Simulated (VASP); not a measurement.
Output of a VASP run:

### OSZICAR
```
       N       E                     dE             d eps       ncg     rms          rms(c)
DAV:   1     0.166179133024E+03    0.16618E+03   -0.15415E+04  2016   0.224E+03
DAV:   2    -0.330441986066E+02   -0.19922E+03   -0.19732E+03  2018   0.451E+02
DAV:   3    -0.530182102347E+02   -0.19974E+02   -0.19848E+02  2240   0.151E+02
DAV:   4    -0.536906121877E+02   -0.67240E+00   -0.67125E+00  2302   0.300E+01
DAV:   5    -0.537181265029E+02   -0.27514E-01   -0.27510E-01  2726   0.561E+00    0.474E+00
DAV:   6    -0.496127873968E+02    0.41053E+01   -0.13980E+00  2252   0.219E+01    0.227E+00
DAV:   7    -0.490262575036E+02    0.58653E+00   -0.51624E-01  2106   0.897E+00    0.904E-01
DAV:   8    -0.495548182853E+02   -0.52856E+00   -0.37903E-01  2044   0.598E+00    0.372E-01
DAV:   9    -0.494831932378E+02    0.71625E-01   -0.22907E-02  2064   0.140E+00    0.256E-01
DAV:  10    -0.494806421691E+02    0.25511E-02   -0.31857E-03  2092   0.597E-01    0.225E-01
DAV:  11    -0.494863605824E+02   -0.57184E-02   -0.52783E-03  2030   0.820E-01    0.445E-02
DAV:  12    -0.494934202116E+02   -0.70596E-02   -0.24374E-03  2028   0.557E-01    0.286E-02
DAV:  13    -0.494939899810E+02   -0.56977E-03   -0.14537E-04  2250   0.112E-01    0.246E-02
DAV:  14    -0.494946253446E+02   -0.63536E-03   -0.33124E-04  2016   0.208E-01    0.640E-03
DAV:  15    -0.494946007641E+02    0.24581E-04   -0.35989E-05  2110   0.656E-02    0.322E-03
DAV:  16    -0.494946457715E+02   -0.45007E-04   -0.20064E-05  2018   0.418E-02    0.116E-03
DAV:  17    -0.494946510410E+02   -0.52696E-05   -0.13517E-06  1642   0.143E-02    0.149E-03
DAV:  18    -0.494946509750E+02    0.66007E-07   -0.50194E-08  1258   0.333E-03
   1 F= -.49494651E+02 E0= -.49494651E+02  d E =0.000000E+00
       N       E                     dE             ncg
       N       E                     dE             ncg
```

OUTCAR:
```
------------------------ aborting loop because EDIFF is reached ----------------------------------------
  FORCE on cell =-STRESS in cart. coord.  units (eV):
  Direction    XX          YY          ZZ          XY          YZ          ZX
  --------------------------------------------------------------------------------------
  Total        0.0111964      0.0111964      0.0111964      0.0000000      0.0000000      0.0000000
  in kB        0.2538959      0.2538959      0.2538959      0.0000000      0.0000000      0.0000000
  external PRESSURE =       0.2538959 kB  Pullay stress =       0.0000000 kB
  volume of cell :       70.65
      direct lattice vectors                 reciprocal lattice vectors
     0.000000000  3.281211784  3.281211784    -0.152382727  0.152382727  0.152382727
     3.281211784  0.000000000  3.281211784     0.152382727 -0.152382727  0.152382727
     3.281211784  3.281211784  0.000000000     0.152382727  0.152382727 -0.152382727
 POSITION                                       TOTAL-FORCE (eV/Angst)
 -----------------------------------------------------------------------------------
      0.00000      0.00000      0.00000         0.000000      0.000000      0.000000
      1.64061      1.64061      1.64061         0.000000     -0.000000     -0.000000
 -----------------------------------------------------------------------------------
    total drift:                                0.000000      0.000000      0.000000
  FREE ENERGIE OF THE ION-ELECTRON SYSTEM (eV)
  ---------------------------------------------------
  free  energy   TOTEN  =       -49.4946509750 eV

  energy  without entropy=      -49.4946509750  energy(sigma->0) =      -49.49465098

 total charge

# of ion       s       p       d       tot
------------------------------------------
    1        1.128   1.246   9.961  12.335
    2        1.128   1.246   9.961  12.335
--------------------------------------------------
tot          2.256   2.492  19.922  24.670
```
(Selected blocks of OUTCAR.)

**POSCAR**
```
Sn
1
    0.0000000000     3.2812117844     3.2812117844
    3.2812117844    -0.0000000000     3.2812117844
    3.2812117844     3.2812117844    -0.0000000000
Sn
2
Direct
  0.0000000000   1.0000000000   1.0000000000
  0.2500000000   0.2500000000   0.2500000000
```

Question: Reconstruct the remaining input files.

Answer: This is not unique; one that fits is the input of the run itself, r2SCAN meta-GGA, plane waves, VASP's PBE PAW potentials (set 64).

**INCAR**
```
# general
SYSTEM  = Sn
PREC    = Accurate
ENCUT   = 520
LREAL   = .FALSE.
LASPH   = .TRUE.

# electronic loop
EDIFF   = 1E-7
NELM    = 100
ALGO    = Normal
LMAXMIX = 4
LMIXTAU = .TRUE.

# smearing
ISMEAR  = -5

# functional
METAGGA = R2SCAN

# ions
ISIF    = 2

# output
LWAVE   = .FALSE.
LCHARG  = .FALSE.
LORBIT  = 11
NEDOS   = 601
```

KPOINTS_OPT:
```
k-points along high-symmetry lines
10
Line-mode
Reciprocal
  0.000000   0.000000   0.000000 ! GAMMA
  0.500000   0.000000   0.500000 ! X

  0.500000   0.000000   0.500000 ! X
  0.625000   0.250000   0.625000 ! U

  0.375000   0.375000   0.750000 ! K
  0.000000   0.000000   0.000000 ! GAMMA

  0.000000   0.000000   0.000000 ! GAMMA
  0.500000   0.500000   0.500000 ! L

  0.500000   0.500000   0.500000 ! L
  0.500000   0.250000   0.750000 ! W

  0.500000   0.250000   0.750000 ! W
  0.500000   0.000000   0.500000 ! X
```

**KPOINTS**
```
Automatic mesh
0
Gamma
11 11 11
0 0 0
```

POTCAR, in this order: Sn_d (PBE.64 set). Program: vasp_std.

For a metal the tetrahedron method with Blöchl corrections gives inexact stress and forces.

The compound is Sn in the diamond structure, grey tin, stable below 13 °C. It was relaxed first.
